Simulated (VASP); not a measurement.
Set up this calculation in VASP 6.6.1, as the native input.

- Task: single point
- Functional: PBE
- Dispersion: D3(BJ)
- Potentials or basis: VASP PAW PBE potentials, release 64 (Nb_sv, S, Se)
- Cutoff: 520 eV
- k mesh: 9 × 9 × 1
- Occupations: gaussian, width 0.1 eV
- Spin: no spin polarisation
- Dipole correction: yes
- Further INCAR settings: ALGO = Normal; EDIFF = 1e-06; NBANDS = 20

The structure of NbSeS lies in POSCAR:

```
NbSeS
1.0
    3.3773692121      0.0000000000      0.0000000000
   -1.6886846060      2.9248875357      0.0000000000
    0.0000000000      0.0000000000     20.2427109261
Nb S Se
1 1 1
Direct
    0.0000000000      0.0000000000      0.2833078999
    0.3333333333      0.6666666667      0.3577935264
    0.3333333333      0.6666666667      0.1976019919
```

The cell was built by a generator and needn't be a form met in nature.

The cell isn't the ideal one: the clean substrate in the cell of the map.

The input as run:

INCAR

```
SYSTEM = NbSeS
PREC     = Accurate       ! precision mode
ENCUT    = 520            ! plane-wave cutoff, eV
EDIFF    = 1E-6           ! SCF threshold, eV
ISMEAR   = 0              ! smearing method
SIGMA    = 0.1            ! smearing width, eV
LREAL    = .FALSE.        ! projectors in reciprocal space
LASPH    = .TRUE.         ! aspherical terms in the spheres
NELM     = 80             ! most SCF steps
ALGO     = Normal         ! electronic algorithm
ISIF     = 2              ! what is computed and relaxed
LWAVE    = .FALSE.        ! write WAVECAR
LCHARG   = .FALSE.        ! write CHGCAR
LDIPOL   = .TRUE.       
IDIPOL   = 3            
DIPOL    = 0.5 0.5 0.280
GGA      = PE             ! functional
IVDW     = 12             ! dispersion correction
NBANDS   = 20             ! bands
```

KPOINTS

```
Automatic mesh
0
G
  9 9 1
  0 0 0
```

Potentials or basis: VASP PAW PBE potentials, release 64 (Nb_sv, S, Se).

Run with:

```sh
$ cat potpaw_PBE.64/Nb_sv/POTCAR potpaw_PBE.64/S/POTCAR potpaw_PBE.64/Se/POTCAR > POTCAR
$ mpirun -np 1 vasp_std > vasp.out
```

It gave:

| Item | Value |
| --- | --- |
| Largest force | 0.046 eV/Å |
| Band gap on the k mesh | none (metal or under the smearing width) |
| Dispersion energy per atom | -0.321 eV |

Wall time 110 s on 1 thread of Intel(R) Xeon(R) Platinum 8259CL CPU @ 2.50GHz (Skylake/Cascade Lake), with other jobs on the host, peak memory 0.37 GiB.
